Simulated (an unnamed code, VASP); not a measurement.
# ScAlN2 in two plane-wave programs, part 2 of 2

Aim: how closely do two programs agree when they are given the same cell, functional and k mesh? The cell is generated by rule, not measured, and may not be a known phase. The cell is taken from a series of runs on this material, whose earlier steps may have relaxed, scaled, displaced or heated it; both programs get it as it stands.

VASP 6.6.1 and the unnamed code.

So far: The structure; the unnamed code: single point, HSE06.

## Step 3: VASP: single point, HSE06

Level of this step: HSE06; plane waves and PAW (Al, N, Sc_sv); invented cell (VASP).

The same cell, functional and mesh now go to VASP, with its own data sets.

Lines of VASP's logs that name or quote its potential files are left out.

The run reads the wave functions of an earlier VASP run, which isn't shown here.

INCAR

```
SYSTEM = ScAlN2
PREC = Accurate
ENCUT = 520
EDIFF = 1E-06
NELM = 100
ISMEAR = 0
SIGMA = 0.01
LREAL = .FALSE.
ALGO = Normal
LHFCALC = .TRUE.
AEXX = 0.25
GGA = PE
HFSCREEN = 0.208
LASPH = .TRUE.
NBANDS = 18
PRECFOCK = Fast
LORBIT = 11
LWAVE = .FALSE.
LCHARG = .FALSE.
KPAR = 8
ISIF = 2
```

POSCAR

```
ScAlN2
1.0
    3.3278518300      0.0000000000      0.0000000000
   -1.6639259150      2.8820042248      0.0000000000
    0.0000000000      0.0000000000      5.1004472896
Al N Sc
1 2 1
Direct
    0.3333333333      0.6666666667      0.0484213202
    0.3333333333      0.6666666667      0.4174526735
    0.6666666667      0.3333333333      0.9559789376
    0.6666666667      0.3333333333      0.5353816109
```

KPOINTS

```
Automatic mesh
0
Gamma
6 6 4
0 0 0
```

The projector-augmented-wave data sets are Al, N and Sc_sv (PBE family, release 64).

Launch:

```
mpirun -np 8 vasp_std
```

Numbers of over 12 decimals in the logs are rounded to 6 here.

What it wrote:

```text
[banner, memory and clock lines left out]
running    8 mpi-ranks, on    1 nodes
 distrk:  each k-point on    1 cores,    8 groups
 distr:  one band on    1 cores,    1 groups

 POSCAR found type information on POSCAR AlN Sc
 POSCAR found :  3 types and       4 ions
|                                                                             |
|           W    W    AA    RRRRR   N    N  II  N    N   GGGG   !!!           |
|           W    W   A  A   R    R  NN   N  II  NN   N  G    G  !!!           |
|           W    W  A    A  R    R  N N  N  II  N N  N  G       !!!           |
|           W WW W  AAAAAA  RRRRR   N  N N  II  N  N N  G  GGG   !            |
|           WW  WW  A    A  R   R   N   NN  II  N   NN  G    G                |
|           W    W  A    A  R    R  N    N  II  N    N   GGGG   !!!           |
|                                                                             |
|     For optimal performance we recommend to set                             |
|       NCORE = 2 up to number-of-cores-per-socket                            |
|     NCORE specifies how many cores store one orbital (NPAR=cpu/NCORE).      |
|     This setting can greatly improve the performance of VASP for DFT.       |
|     The default, NCORE=1 might be grossly inefficient on modern             |
|     multi-core architectures or massively parallel machines. Do your        |
|     Unfortunately you need to use the default for GW and RPA                |
|     calculations (for HF NCORE is supported but not extensively tested      |
|     yet).                                                                   |
|                                                                             |

 LDA part: xc-table for (Slater+PW92), standard interpolation
 found WAVECAR, reading the header
 POSCAR, INCAR and KPOINTS ok, starting setup
 FFT: planning ... GRIDC
 FFT: planning ... GRID_SOFT
 FFT: planning ... GRID
 reading WAVECAR
 the WAVECAR file was read successfully
 initial charge from wavefunction
 entering main loop
       N       E                     dE             d eps       ncg     rms          rms(c)
DAV:   1    -0.383366933790E+02   -0.38337E+02   -0.13802E+00  1346   0.160E+01    0.822E+00
DAV:   2    -0.383190037971E+02    0.17690E-01   -0.88454E-02  1222   0.391E+00    0.544E+00
DAV:   3    -0.383169818007E+02    0.20220E-02   -0.21896E-02  1360   0.190E+00    0.351E+00
DAV:   4    -0.383161479344E+02    0.83387E-03   -0.14725E-03  1396   0.443E-01    0.210E+00
DAV:   5    -0.383158826750E+02    0.26526E-03   -0.10132E-03  1152   0.235E-01    0.123E+00
DAV:   6    -0.383158213118E+02    0.61363E-04   -0.83821E-05  1496   0.975E-02    0.712E-01
DAV:   7    -0.383157945304E+02    0.26781E-04   -0.35666E-05  1504   0.563E-02    0.405E-01
DAV:   8    -0.383157891265E+02    0.54040E-05   -0.61860E-06  1270   0.239E-02    0.237E-01
DAV:   9    -0.383157874663E+02    0.16602E-05   -0.18491E-06   782   0.146E-02    0.138E-01
DAV:  10    -0.383157874446E+02    0.21696E-07   -0.91882E-07   546   0.118E-02
   1 F= -.38315787E+02 E0= -.38315787E+02  d E =-.420377E-35
```

Hardware: 8 MPI ranks of AMD EPYC 7R43 (Zen 3), shared host.

OUTCAR, selected parts (step 3):

```text
ion  position               nearest neighbor table
   1  0.333  0.667  0.048-   2 1.88   3 1.98   3 1.98   3 1.98   4 3.14   4 3.14   4 3.14   4 3.25
                             4 3.25   4 3.25
   2  0.333  0.667  0.417-   1 1.88   4 2.01   4 2.01   4 2.01
   3  0.667  0.333  0.956-   1 1.98   1 1.98   1 1.98   4 2.15
   4  0.667  0.333  0.535-   2 2.01   2 2.01   2 2.01   3 2.15   1 3.14   1 3.14   1 3.14   1 3.25
                             1 3.25   1 3.25

  LATTYP: Found a hexagonal cell.
 ALAT       =     3.3278518300
 C/A-ratio  =     1.5326545622

 Subroutine GETGRP returns: Found  6 space group operations
 (whereof  6 operations were pure point group operations)

The static configuration has the point symmetry C_3v.

 Found     24 irreducible k-points:

   k-points           NKPTS =     24   k-points in BZ     NKDIM =    144   number of bands    NBANDS=     18

   dimension x,y,z NGX =    28 NGY =   28 NGZ =   40
   dimension x,y,z NGXF=    56 NGYF=   56 NGZF=   80

   ENCUT  =  520.0 eV  38.22 Ry    6.18 a.u.   6.19  6.19  9.48*2*pi/ulx,y,z

   NELECT =      24.0000    total number of electrons

 k-points in reciprocal lattice and weights: Automatic mesh
   0.00000000  0.00000000  0.00000000       0.007
   0.16666667  0.00000000  0.00000000       0.042
   0.33333333  0.00000000  0.00000000       0.042
   0.50000000  0.00000000  0.00000000       0.021
   0.16666667  0.16666667  0.00000000       0.042
   0.33333333  0.16666667  0.00000000       0.083
   0.33333333  0.33333333  0.00000000       0.014
   0.00000000  0.00000000  0.25000000       0.014
   0.16666667  0.00000000  0.25000000       0.042
[...]
0.33333333  0.16666667  0.50000000       0.083
   0.33333333  0.33333333  0.50000000       0.014

  exchange ACFDT corr.  =         0.00000000  see jH, gK, PRB 81, 115126

 average (electrostatic) potential at core
       1 -69.9934       2 -56.3778       3 -56.8690       4 -38.9447

 E-fermi :   3.5005

 k-point     1 :       0.0000    0.0000    0.0000
  band No.  band energies     occupation
    ...
      8       1.7932      2.00000
      9       1.7932      2.00000
     10       2.7909      2.00000
     11       2.7909      2.00000
     12       3.2276      2.00000
     13       7.9584      0.00000
     14      10.2808      0.00000
     15      10.2808      0.00000
     16      11.9018      0.00000
     17      12.8774      0.00000
    ...

 k-point     2 :       0.1667    0.0000    0.0000
  band No.  band energies     occupation
    ...
      8       1.2629      2.00000
      9       1.6879      2.00000
     10       1.9618      2.00000
     11       2.6441      2.00000
     12       3.2408      2.00000
     13       9.2914      0.00000
     14       9.6763      0.00000
     15      10.1578      0.00000
     16      11.5053      0.00000
     17      13.2436      0.00000
    ...

 k-point     3 :       0.3333    0.0000    0.0000
  band No.  band energies     occupation
    ...
      8       0.3044      2.00000
      9       1.3544      2.00000
     10       1.9276      2.00000
     11       2.7633      2.00000
     12       3.1663      2.00000
     13       8.7390      0.00000
     14      10.3010      0.00000
     15      10.3181      0.00000
     16      11.0005      0.00000
     17      12.2792      0.00000
    ...

  Total        0.4065200      0.4065200      0.3972352     -0.0000000      0.0000000     -0.0000000
  in kB       13.3145233     13.3145233     13.0104251     -0.0000000      0.0000000     -0.0000000
  external PRESSURE =      13.2131572 kB  Pullay stress =       0.0000000 kB

  energy-cutoff  :      520.00
  volume of cell :       48.92
      direct lattice vectors                 reciprocal lattice vectors
     3.327851830  0.000000000  0.000000000     0.300494148  0.173490377  0.000000000
    -1.663925915  2.882004225  0.000000000     0.000000000  0.346980754  0.000000000
     0.000000000  0.000000000  5.100447290     0.000000000  0.000000000  0.196061236

 POSITION                                       TOTAL-FORCE (eV/Angst)
 -----------------------------------------------------------------------------------
     -0.00000      1.92134      0.24697        -0.000000      0.000000      0.187768
     -0.00000      1.92134      2.12920        -0.000000      0.000000     -0.200389
      1.66393      0.96067      4.87592         0.000000      0.000000      0.037878
      1.66393      0.96067      2.73069        -0.000000     -0.000000     -0.025257
 -----------------------------------------------------------------------------------
    total drift:                               -0.000007     -0.000011     -0.000086

  FREE ENERGIE OF THE ION-ELECTRON SYSTEM (eV)
  ---------------------------------------------------
  free  energy   TOTEN  =       -38.3157874446 eV

  energy  without entropy=      -38.3157874446  energy(sigma->0) =      -38.31578744

 total charge
# of ion       s       p       d       tot
------------------------------------------
    1        0.399   0.404   0.000   0.803
    2        1.258   2.600   0.000   3.858
    3        1.222   2.535   0.000   3.758
    4        2.273   6.296   1.238   9.807
--------------------------------------------------
tot          5.152  11.835   1.238  18.225

[... 3 further parts left out ...]
```

The run ends at a pressure of 1.32 GPa, with forces up to 0.20 eV/Å.

## Step 4: Side by side

Known differences besides the potentials themselves: exact exchange at q = 0 is treated differently, which shows on coarse meshes; VASP keeps PBE cores, the unnamed code makes them for the functional; fixed occupations in the unnamed code, narrow Gaussian smearing in VASP; the cutoff is 420 eV in the unnamed code and 520 eV in VASP; VASP takes a coarser grid for exact exchange (PRECFOCK = Fast). Total energies have different zeros and are not compared.

The two programs side by side:

```tsv
quantity	unnamed code	VASP	difference
gap on the k mesh (eV)	4.550	4.543	+0.007
```

A gap on the mesh is an upper bound, since the band edges may lie between its points.

## Step 5: Results

```json
{
  "difference in gap on the k mesh (single point, HSE06)": "0.0071 eV"
}
```

What this shows: The difference in gap on the k mesh is 0.0071 eV (single point, HSE06), within the 0.08 eV picked in this series as the mark of a large difference. Such differences can come from data sets, numerical settings and the points named under the comparisons, not from the functional's error against experiment.

[Lines on the potential files, build, host, timing and source positions are cut from VASP's logs without a mark.]

[Logs are printed without paths, hosts, clocks, repeated set-up lines and the standing remarks that a program may print on its own settings, such as how far it seeks lower states.]

[Hosts, paths, dates, database ids (printed as entryN), source tags and the programs' standing remarks are cut or masked in the printed files.]

[VASP runs that did not converge can be left out without a line of their own.]
